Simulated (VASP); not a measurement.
# ScAlIn (ScAlIn in the AlB2 type) (P-6m2) in VASP: further runs

Runs on ScAlIn (ScAlIn in the AlB2 type). Level: PBEsol. Tasks: single point, relaxation of cell and atoms.

Everything below comes from runs of VASP 6.6.1. Logs are shortened: lines on timing, memory, paths and dates and some standing lists are left out, and cuts for length are marked.

## 1. The cell of the first run

The structure is hexagonal, space group P-6m2 (No. 187). The conventional cell has a = 4.208 Å, b = 4.208 Å, c = 4.418 Å, α = 90.00°, β = 90.00°, γ = 120.00°. Sc (site symmetry -6m2) has 6 Al at 3.28 Å and 6 In at 3.28 Å and 6 Sc at 4.21 Å within 4.3 Å. Within 3.2 Å of Al (site symmetry -6m2) lie 3 In at 2.43 Å. In (site symmetry -6m2) has 3 Al at 2.43 Å within 3.2 Å.

## 2. Single point, PBEsol

The input, INCAR:

```
  PREC = Accurate
  ENCUT = 520
  EDIFF = 1E-6
  ISMEAR = 0
  SIGMA = 0.1
  LREAL = F
  LASPH = T
  NELM = 100
  ALGO = Normal
  ISIF = 2
  LWAVE = F
  LCHARG = F
  GGA = PS
  NBANDS = 20
```

The input, KPOINTS:

```
regular mesh
0
Gamma
  6 6 4
```

The input, POSCAR:

```
ScAlIn
1.0
    4.2076300000      0.0000000000      0.0000000000
   -2.1038200000      3.6439200000      0.0000000000
    0.0000000000      0.0000000000      4.4180200000
Sc Al In
1 1 1
Direct
    0.0000000000      0.0000000000      0.0000000000
    0.3333333300      0.6666666700      0.5000000000
    0.6666666700      0.3333333300      0.5000000000
```

Potentials or basis: VASP PAW PBE potentials, release 64 (Sc_sv, Al, In_d).

Launch:

```sh
$ cat potpaw_PBE.64/Sc_sv/POTCAR potpaw_PBE.64/Al/POTCAR potpaw_PBE.64/In_d/POTCAR > POTCAR
$ mpirun -np 1 vasp_std > vasp.out
```

OUTCAR:

```text
PREC = Accurate
   ENCUT = 520
   EDIFF = 1E-6
   ISMEAR = 0
   LREAL = F
   LASPH = T
   NELM = 100
   ISIF = 2
   GGA = PS

 ion  position               nearest neighbor table
   1  0.000  0.000  0.000-   3 3.28   3 3.28   2 3.28   2 3.28   2 3.28   3 3.28   2 3.28   3 3.28
                             3 3.28   3 3.28   2 3.28   2 3.28
   2  0.333  0.667  0.500-   3 2.43   3 2.43   3 2.43   1 3.28   1 3.28   1 3.28   1 3.28   1 3.28
                             1 3.28
   3  0.667  0.333  0.500-   2 2.43   2 2.43   2 2.43   1 3.28   1 3.28   1 3.28   1 3.28   1 3.28
                             1 3.28

  LATTYP: Found a hexagonal cell.
 ALAT       =     4.2076300000
 C/A-ratio  =     1.0500020201

  Lattice vectors:

 A1 = (   4.2076300000,   0.0000000000,   0.0000000000)
 A2 = (  -2.1038200000,   3.6439200000,   0.0000000000)
 A3 = (   0.0000000000,   0.0000000000,   4.4180200000)

Analysis of symmetry for initial positions (statically):
=====================================================================
 Subroutine PRICEL returns:
 Original cell was already a primitive cell.

 Routine SETGRP: Setting up the symmetry group for a
 hexagonal supercell.

 Subroutine GETGRP returns: Found 12 space group operations
 (whereof 12 operations were pure point group operations)
 out of a pool of 24 trial point group operations.

The static configuration has the point symmetry D_3h.

Analysis of symmetry for dynamics (positions and initial velocities):
=====================================================================
 Subroutine PRICEL returns:
 Original cell was already a primitive cell.

 Routine SETGRP: Setting up the symmetry group for a
 hexagonal supercell.

 Subroutine GETGRP returns: Found 12 space group operations
 (whereof 12 operations were pure point group operations)
 out of a pool of 24 trial point group operations.

The dynamic configuration has the point symmetry D_3h.

 Subroutine INISYM returns: Found 12 space group operations
 (whereof 12 operations are pure point group operations),
 and found     1 'primitive' translations

----------------------------------------------------------------------------------------

                                     Primitive cell

  volume of cell :      67.7383

  direct lattice vectors                    reciprocal lattice vectors
     4.207630000  0.000000000  0.000000000     0.237663483  0.137215194  0.000000000
    -2.103820000  3.643920000  0.000000000     0.000000000  0.274429735  0.000000000
     0.000000000  0.000000000  4.418020000     0.000000000  0.000000000  0.226345739

  length of vectors
     4.207630000  4.207637289  4.418020000     0.274430210  0.274429735  0.226345739

  position of ions in fractional coordinates (direct lattice)
     0.000000000  0.000000000  0.000000000
     0.333333330  0.666666670  0.500000000
     0.666666670  0.333333330  0.500000000

  ion indices of the primitive-cell ions
   primitive index   ion index
                 1           1
                 2           2
                 3           3

----------------------------------------------------------------------------------------

 KPOINTS: regular mesh

Automatic generation of k-mesh.
 Grid dimensions read from file:
 generate k-points for:    6    6    4

 Generating k-lattice:

  Cartesian coordinates                     Fractional coordinates (reciprocal lattice)
     0.039610580  0.022869199  0.000000000     0.166666667  0.000000000  0.000000000
     0.000000000  0.045738289  0.000000000     0.000000000  0.166666667  0.000000000
     0.000000000  0.000000000  0.056586435     0.000000000  0.000000000  0.250000000

  Length of vectors
     0.045738368  0.045738289  0.056586435

  Shift w.r.t. Gamma in fractional coordinates (k-lattice)
     0.000000000  0.000000000  0.000000000

 Subroutine IBZKPT returns following result:
 ===========================================

 Found     21 irreducible k-points:

 Following reciprocal coordinates:
            Coordinates               Weight
  0.000000  0.000000  0.000000      1.000000
  0.166667  0.000000  0.000000      6.000000
  0.333333  0.000000  0.000000      6.000000
  0.500000  0.000000  0.000000      3.000000
  0.166667  0.166667  0.000000      6.000000
  0.333333  0.166667  0.000000     12.000000
[... 13 lines left out ...]
  0.333333  0.166667  0.500000     12.000000
  0.333333  0.333333  0.500000      2.000000
   k-points           NKPTS =     21   k-points in BZ     NKDIM =     21   number of bands    NBANDS=     20
   number of dos      NEDOS =    301   number of ions     NIONS =      3
   total plane-waves  NPLWV =  36864
   dimension x,y,z NGX =    32 NGY =   32 NGZ =   36
   dimension x,y,z NGXF=    64 NGYF=   64 NGZF=   72
   ions per type =               1   1   1
   NGX,Y,Z   is equivalent  to a cutoff of  12.64, 12.64, 13.55 a.u.
   NGXF,Y,Z  is equivalent  to a cutoff of  25.29, 25.29, 27.09 a.u.
 SYSTEM =  unknown system
   PREC   = accura    normal or accurate (medium, high low for compatibility)
   ISTART =      0    job   : 0-new  1-cont  2-samecut
   ICHARG =      2    charge: 1-file 2-atom 10-const
   ISPIN  =      1    spin polarized calculation?
   LNONCOLLINEAR =      F non collinear calculations
   LSORBIT =      F    spin-orbit coupling
   LASPH  =      T    aspherical Exc in radial PAW
   ENCUT  =  520.0 eV  38.22 Ry    6.18 a.u.   7.82  7.82  8.21*2*pi/ulx,y,z
   NELM   =    100;   NELMIN=  2; NELMDL= -5     # of ELM steps
   EDIFF  = 0.1E-05   stopping-criterion for ELM
   LREAL  =      F    real-space projection
   EDIFFG = 0.1E-04   stopping-criterion for IOM
   NSW    =      0    number of steps for IOM
   IBRION =     -1    ionic relax: 0-MD 1-quasi-New 2-CG
   NFREE  =      0    steps in history (QN), initial steepest desc. (CG)
   ISIF   =      2    stress and relaxation
   ISYM   =      2    0-nonsym 1-usesym 2-fastsym
   POTIM  = 0.5000    time-step for ionic-motion
   TEBEG  =    0.0;   TEEND  =   0.0 temperature during run
   PSTRESS=    0.0 pullay stress
   NELECT =      27.0000    total number of electrons
   NUPDOWN=      -1.0000    fix difference up-down
   EMIN   =  10.00;   EMAX   =-10.00  energy-range for DOS
   EFERMI =   0.00;   METHOD = LEGACY
   ISMEAR =     0;   SIGMA  =   0.10  broadening in eV -4-tet -1-fermi 0-gaus
   EFERMI_NEDOS =   21; number of points for ismear=-14 and -15
   IALGO  =     38    algorithm
   IMIX   =      4    mixing-type and parameters
     AMIX     =   0.40;   BMIX     =  1.00
     AMIX_MAG =   1.60;   BMIX_MAG =  1.00
  volume/ion in A,a.u.               =      22.58       152.37
  Fermi-wavevector in a.u.,A,eV,Ry     =   1.204809  2.276758 19.749725  1.451564
  Thomas-Fermi vector in A             =   2.340523
   LORBIT       =      0    0 simple, 1 ext, 2 COOP (PROOUT), +10 PAW based schemes
   GGA     = PS    functional components
   LHFCALC =     F    Hartree Fock is set to
   AEXX    =    0.0000 exact exchange contribution
   IVDW    =     0    specifies the selected vdW correction
   LEPSILON=     F    determine dielectric tensor
   LRPA    =     F    only Hartree local field effects (RPA)
 non-spin polarized calculation
 Gauss-broadening in eV      SIGMA  =   0.10
  energy-cutoff  :      520.00
  volume of cell :       67.74
 maximum number of plane-waves:      1847
 NGX is ok and might be reduce to    32
   NGX = 15   NGY = 15   NGZ = 17

 number of electron      27.0000003 magnetization

 Free energy of the ion-electron system (eV)
  ---------------------------------------------------
  ext. energy  EPLUGINS =         0.00000000
  ---------------------------------------------------
  free energy    TOTEN  =       -13.72422333 eV

  energy without entropy =      -13.71483729  energy(sigma->0) =      -13.71953031

 E-fermi :   5.7611     XC(G=0): -10.0997

 val. band max:        5.7460121587   @ k =   0.3333   0.3333   0.0000
 cond. band min:       5.7649836069   @ k =   0.3333   0.0000   0.2500
 fundamental gap:      0.0189714481
 Fermi energy:         5.7610620406

 k-point     1 :       0.0000    0.0000    0.0000
  band No.  band energies     occupation
      1     -44.0736      2.00000
      2     -22.7743      2.00000
      3     -22.7471      2.00000
      4     -22.7471      2.00000
      5      -8.6668      2.00000
      6      -8.6668      2.00000
[... 12 lines left out ...]
     19       9.0935      0.00000
     20       9.3748      0.00000

 k-point     2 :       0.1667    0.0000    0.0000
  band No.  band energies     occupation
      1     -44.0733      2.00000
      2     -22.7737      2.00000
      3     -22.7522      2.00000
      4     -22.7483      2.00000
      5      -8.6742      2.00000
      6      -8.6489      2.00000
[... 12 lines left out ...]
     19       8.9293      0.00000
     20      10.1576      0.00000

 k-point     3 :       0.3333    0.0000    0.0000
  band No.  band energies     occupation
      1     -44.0727      2.00000
      2     -22.7726      2.00000
      3     -22.7625      2.00000
      4     -22.7508      2.00000
      5      -8.6907      2.00000
      6      -8.6127      2.00000
[... 12 lines left out ...]
     19       8.8358      0.00000
     20      10.3933      0.00000

 k-point     4 :       0.5000    0.0000    0.0000
  band No.  band energies     occupation
      1     -44.0725      2.00000
      2     -22.7720      2.00000
      3     -22.7676      2.00000
      4     -22.7521      2.00000
      5      -8.6994      2.00000
      6      -8.5944      2.00000
[... 360 lines left out ...]
 k-point    20 :       0.3333    0.1667    0.5000
  band No.  band energies     occupation
      1     -44.0722      2.00000
      2     -22.7806      2.00000
      3     -22.7637      2.00000
      4     -22.7541      2.00000
      5      -8.6766      2.00000
      6      -8.6088      2.00000
[... 12 lines left out ...]
     19       8.5331      0.00000
     20       9.5157      0.00000

 k-point    21 :       0.3333    0.3333    0.5000
  band No.  band energies     occupation
      1     -44.0720      2.00000
      2     -22.7801      2.00000
      3     -22.7607      2.00000
      4     -22.7603      2.00000
      5      -8.6559      2.00000
      6      -8.6197      2.00000
[... 12 lines left out ...]
     19       8.3880      0.00000
     20       8.5520      0.00000

------------------------ aborting loop because EDIFF is reached ----------------------------------------

  FORCE on cell =-STRESS in cart. coord.  units (eV):
  Direction    XX          YY          ZZ          XY          YZ          ZX
  --------------------------------------------------------------------------------------
  -------------------------------------------------------------------------------------
  Total        3.5680592      3.5680700     -4.7640022     -0.0000049      0.0000000      0.0000000
  in kB       84.3934189     84.3936751   -112.6804256     -0.0001158      0.0000000      0.0000000
  external PRESSURE =      18.7022228 kB  Pullay stress =       0.0000000 kB

 VOLUME and BASIS-vectors are now :
 -----------------------------------------------------------------------------
  energy-cutoff  :      520.00
  volume of cell :       67.74
      direct lattice vectors                 reciprocal lattice vectors
     4.207630000  0.000000000  0.000000000     0.237663483  0.137215194  0.000000000
    -2.103820000  3.643920000  0.000000000     0.000000000  0.274429735  0.000000000
     0.000000000  0.000000000  4.418020000     0.000000000  0.000000000  0.226345739

 POSITION                                       TOTAL-FORCE (eV/Angst)
 -----------------------------------------------------------------------------------
      0.00000      0.00000      0.00000        -0.000000     -0.000000      0.000000
     -0.00000      2.42928      2.20901         0.000000      0.000000      0.000000
      2.10381      1.21464      2.20901         0.000000     -0.000000      0.000000
 -----------------------------------------------------------------------------------
    total drift:                               -0.000074     -0.000064     -0.000000

  FREE ENERGIE OF THE ION-ELECTRON SYSTEM (eV)
  ---------------------------------------------------
  free  energy   TOTEN  =       -13.7242233337 eV

  energy  without entropy=      -13.7148372917  energy(sigma->0) =      -13.71953031
```

It took 11 s on 1 thread of Intel Xeon 6975P-C (Granite Rapids), shared host; peak memory 0.19 GiB.

Results:

```yaml
Free_energy: -13.7242 eV
Pressure: 1.9 GPa
```

Stress tensor (GPa, compression positive):
```
  8.44   0.00   0.00
  0.00   8.44   0.00
  0.00   0.00 -11.27
```

Levels at points of the mesh, in eV from the Fermi level:
| k point | band 10 | band 11 | band 12 | band 13 | band 14 | band 15 | band 16 | band 17 | band 18 | band 19 |
| --- | --- | --- | --- | --- | --- | --- | --- | --- | --- | --- |
| (0.00, 0.00, 0.00) | -9.00 | -0.79 | -0.20 | -0.16 | -0.16 | 1.61 | 1.61 | 3.17 | 3.17 | 3.33 |
| (0.50, 0.00, 0.00) | -6.59 | -5.62 | -0.96 | -0.58 | -0.32 | 1.43 | 2.07 | 2.29 | 2.94 | 3.28 |
| (0.00, 0.00, 0.50) | -8.19 | -4.36 | 0.68 | 0.68 | 1.13 | 1.13 | 1.58 | 1.58 | 1.68 | 4.62 |
| (0.50, 0.00, 0.50) | -6.26 | -4.77 | -1.81 | -1.44 | -1.34 | 1.84 | 2.14 | 2.38 | 2.52 | 2.75 |

Caveat: the PAW data sets were made with another functional, which shifts forces and pressure a little; spin-orbit coupling is left out, which moves the levels of the heavy elements.

## 3. Single point, PBEsol

This run uses another cell than the first one, of 19.90 Å³/atom, 0.881 times its volume.

The input, INCAR:

```
ALGO = Normal
EDIFF = 1E-7
ENCUT = 520
GGA = PS
ISIF = 2
ISMEAR = 0
LASPH = T
LCHARG = F
LREAL = F
LWAVE = F
NBANDS = 20
NELM = 100
PREC = Accurate
SIGMA = 0.1
```

The input, KPOINTS:

```
k-points
0
Gamma
  9 9 10
```

The input, POSCAR:

```
ScAlIn
1.0
    4.6396195659      0.0000031831      0.0000000000
   -2.3198125396      4.0180268164      0.0000000000
    0.0000000000      0.0000000000      3.2021632312
Sc Al In
1 1 1
Direct
    0.0000000000      0.0000000000      0.0000000000
    0.3333333333      0.6666666667      0.5000000000
    0.6666666667      0.3333333333      0.5000000000
```

Potentials or basis: VASP PAW PBE potentials, release 64 (Sc_sv, Al, In_d).

Launch:

```sh
$ cat potpaw_PBE.64/Sc_sv/POTCAR potpaw_PBE.64/Al/POTCAR potpaw_PBE.64/In_d/POTCAR > POTCAR
$ mpirun -np 1 vasp_std > vasp.out
```

Wall time 27 s (1 thread of Intel Xeon 6975P-C (Granite Rapids), shared host); peak memory 0.25 GiB.

The run converged. Its results:

```yaml
Free_energy: -14.8452 eV
Pressure: 0.0 GPa
```

Levels at points of the mesh, in eV from the Fermi level:
| k point | band 10 | band 11 | band 12 | band 13 | band 14 | band 15 | band 16 | band 17 | band 18 | band 19 |
| --- | --- | --- | --- | --- | --- | --- | --- | --- | --- | --- |
| (0.00, 0.00, 0.00) | -9.77 | -2.33 | -2.33 | -0.72 | -0.27 | 1.30 | 1.30 | 2.46 | 2.46 | 4.22 |
| (0.00, 0.00, 0.50) | -6.67 | -4.86 | -0.52 | -0.52 | 0.79 | 0.79 | 1.00 | 1.00 | 2.38 | 3.43 |

Caveat: the PAW data sets were made with another functional, which shifts forces and pressure a little; spin-orbit coupling is left out, which moves the levels of the heavy elements.

## 4. Relaxation of cell and atoms, PBEsol

This run uses another cell than the first one, of 19.92 Å³/atom, 0.882 times its volume.

The input, INCAR:

```
PREC = Accurate
ENCUT = 600
EDIFF = 1E-6
ISMEAR = 0
SIGMA = 0.1
LREAL = False
LASPH = True
NELM = 80
ALGO = Fast
ISIF = 3
LWAVE = False
LCHARG = False
GGA = PS
IBRION = 2
NSW = 100
EDIFFG = -0.005
```

The input, KPOINTS:

```
regular mesh
0
Gamma
  9 9 10
```

The input, POSCAR:

```
ScAlIn
1.0
    4.6025197720      0.0000031577      0.0000000000
   -2.3012626206      3.9858974652      0.0000000000
    0.0000000000      0.0000000000      3.2576887199
Sc Al In
1 1 1
Direct
    0.0000000000      0.0000000000      0.0000000000
    0.3333333333      0.6666666667      0.5000000000
    0.6666666667      0.3333333333      0.5000000000
```

Launch:

```sh
$ cat potpaw_PBE.64/Sc_sv/POTCAR potpaw_PBE.64/Al/POTCAR potpaw_PBE.64/In_d/POTCAR > POTCAR
$ mpirun -np 1 vasp_std > vasp.out
```

Wall time 3.3 min (1 thread of Intel Xeon 6975P-C (Granite Rapids), shared host); peak memory 0.29 GiB.

The run converged. Its results:

| Quantity | Value |
| --- | --- |
| Free energy | -14.8461 eV |
| Relaxed volume | 19.92 Å³/atom |
| Relaxed cell | a = 4.640 Å, b = 4.640 Å, c = 3.205 Å, α = 90.00°, β = 90.00°, γ = 120.00° |
| Space group after relaxing (to 0.05 Å) | P-6m2 (No. 187) |
| Energy gained by relaxing | 2.0 meV/atom |
| Ionic steps | 6 |
| Pressure after relaxing | 0.0 GPa |

The path:
```
step  energy change (eV)  largest force (eV/Å)  pressure (GPa)  volume (Å³)
   1              0.0000                0.0000            0.18        59.76
   2             -0.0043                0.0000           -0.16        59.95
   3             -0.0053                0.0000           -0.38        60.07
   4             -0.0054                0.0000           -0.41        60.10
   5             -0.0059                0.0000            0.18        59.62
   6             -0.0059                0.0000            0.01        59.75
```

Final structure:
```
Sc Al In
1.0
     4.63953    0.00000    0.00000
    -2.31977    4.01795    0.00000
     0.00000    0.00000    3.20524
Sc Al In
1 1 1
Cartesian
  4.6395 0.0000 0.0000
  0.0000 2.6786 1.6026
  2.3198 1.3393 1.6026
```

Levels at points of the mesh, in eV from the Fermi level:
| k point | band 11 | band 12 | band 13 | band 14 | band 15 | band 16 | band 17 |
| --- | --- | --- | --- | --- | --- | --- | --- |
| (0.00, 0.00, 0.00) | -2.32 | -2.32 | -0.71 | -0.26 | 1.30 | 1.30 | 2.46 |
| (0.00, 0.00, 0.50) | -4.86 | -0.52 | -0.52 | 0.79 | 0.79 | 1.00 | 1.00 |

Caveat: the PAW data sets were made with another functional, which shifts forces and pressure a little; spin-orbit coupling is left out, which moves the levels of the heavy elements.

## 5. Summary

| task | cell | k mesh | cutoff (eV) | gap on the mesh (eV) | pressure (GPa) |
| --- | --- | --- | --- | --- | --- |
| single point | a = 4.208, b = 4.208, c = 4.418 Å, angles 90.0, 90.0, 120.0°, 3 atoms | 6 × 6 × 4 | 520 | none | 1.9 |
| single point | a = 4.640, b = 4.640, c = 3.202 Å, angles 90.0, 90.0, 120.0°, 3 atoms | 9 × 9 × 10 | 520 | none | 0.0 |
| relaxation of cell and atoms | relaxed from a = 4.603, b = 4.603, c = 3.258 Å, angles 90.0, 90.0, 120.0°, 3 atoms | 9 × 9 × 10 | 600 | none | 0.0 |

Alike in all rows: level PBEsol; potentials or basis VASP PAW PBE potentials, release 64 (Sc_sv, Al, In_d); no spin polarisation; smearing gaussian 0.1 eV.

Caveats: the PAW data sets were made with another functional, which shifts forces and pressure a little; spin-orbit coupling is left out, which moves the levels of the heavy elements.

Total energies depend on the potentials used, so only differences within one code and one set of settings carry meaning.
